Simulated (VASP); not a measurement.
```
CELL_PARAMETERS angstrom
      3.55149     0.00000     0.00000
      0.00000     3.51222     0.00000
      0.00000     0.00000     3.61517
ATOMIC_POSITIONS crystal
  Fe 0.00000 0.00000 0.00000
  Ni 0.00000 0.50000 0.50000
  Ni 0.50000 0.00000 0.50000
  Ni 0.51641 0.50000 0.00000
```
Starting moments (μB, in the order of the record's atoms Fe Ni Ni Ni): 3.0 0.7 0.7 0.7.

The base run (VASP): PBE GGA, plane waves, VASP's PBE PAW potentials (set 64). Settings: 400 eV cut-off, 8×8×8 Γ-centred mesh, first-order Methfessel-Paxton smearing of 0.10 eV, potentials Fe Ni.

One setting is varied; ΔE counts from the base run. The base run took about 70 core-seconds. Times come from single runs on busy shared machines, so they are rough: good to a factor of about 2.

The base run's pressure lies -0.53 GPa from that at 700 eV (Pulay error).

```json
[
 {"setting": "ISPIN = 1, the spin start removed", "cost over the base run": "?", "electronic steps": "?", "bands": "23", "ΔE (meV/atom)": "277.6", "pressure (GPa)": "?"},
 {"setting": "base run", "cost over the base run": "reference", "electronic steps": "18", "bands": "26", "ΔE (meV/atom)": "0.0", "pressure (GPa)": "-2.53"},
 {"setting": "MAGMOM = 3.0 -0.7 0.7 -0.7", "cost over the base run": "within a factor of 2", "electronic steps": "20", "bands": "24", "ΔE (meV/atom)": "0.0", "pressure (GPa)": "-2.73"},
 {"setting": "NUPDOWN = 5", "cost over the base run": "within a factor of 2", "electronic steps": "18", "bands": "26", "ΔE (meV/atom)": "0.7", "pressure (GPa)": "-2.37"},
 {"setting": "NUPDOWN = 0", "cost over the base run": "within a factor of 2", "electronic steps": "19", "bands": "26", "ΔE (meV/atom)": "258.8", "pressure (GPa)": "-7.54"},
 {"setting": "MAGMOM = 0 0 0 0", "cost over the base run": "within a factor of 2", "electronic steps": "19", "bands": "23", "ΔE (meV/atom)": "277.6", "pressure (GPa)": "-10.76"},
 {"setting": "NUPDOWN = 1", "cost over the base run": "within a factor of 2", "electronic steps": "18", "bands": "26", "ΔE (meV/atom)": "226.7", "pressure (GPa)": "-7.03"},
 {"setting": "NUPDOWN = 2", "cost over the base run": "within a factor of 2", "electronic steps": "20", "bands": "26", "ΔE (meV/atom)": "171.2", "pressure (GPa)": "-5.21"},
 {"setting": "NUPDOWN = 3", "cost over the base run": "within a factor of 2", "electronic steps": "20", "bands": "26", "ΔE (meV/atom)": "97.9", "pressure (GPa)": "-3.85"},
 {"setting": "MAGMOM = 0.6 0.13999999999999999 0.13999999999999999 0.13999999999999999", "cost over the base run": "within a factor of 2", "electronic steps": "20", "bands": "24", "ΔE (meV/atom)": "0.0", "pressure (GPa)": "-2.65"},
 {"setting": "MAGMOM = 5.0 2.7 2.7 2.7", "cost over the base run": "within a factor of 2", "electronic steps": "18", "bands": "30", "ΔE (meV/atom)": "0.0", "pressure (GPa)": "-2.69"}
]
```

Problem. Fill in the missing entries.

Solution. 
- ISPIN = 1, the spin start removed, cost over the base run: about 1/2
- ISPIN = 1, the spin start removed, electronic steps: 17
- ISPIN = 1, the spin start removed, pressure (GPa): -10.68

Left out are runs that failed, have no time on record or changed the cell.

The compound is Ni3Fe in the L1_2 structure. The cell was not relaxed at this level, it is distorted from the ideal structure.
